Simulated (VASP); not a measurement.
Given:

```
Mg2Sn
1.0
    0.00000     3.28504     3.32973
    3.31276     0.00000     3.32973
    3.31276     3.28504     0.00000
Mg Sn
2 1
Direct
  0.25000   0.25000   0.25000
  0.75000   0.75000   0.75000
  0.98651   0.01349   0.01349
```

Computed with PBE GGA, VASP's PBE PAW potentials (set 64) (plane waves; VASP 6.6.1). Settings: 400 eV cut-off, 5×5×5 Γ-centred mesh, Gaussian smearing of 0.050 eV, potentials Mg Sn_d.

Question: Give the stress tensor in GPa (positive for a compressed cell).

Answer: 
```
4.30  0.00  0.00
0.00  4.50  0.00
0.00  0.00  4.22
```
The pressure is its mean diagonal, 4.34 GPa.

The compound is Mg2Sn in the antifluorite structure. The cell was not relaxed at this level, atoms are displaced from their ideal sites. The k-mesh is coarse (spacing up to 0.33 per Å, 2π included), so the numbers may not be converged in it.
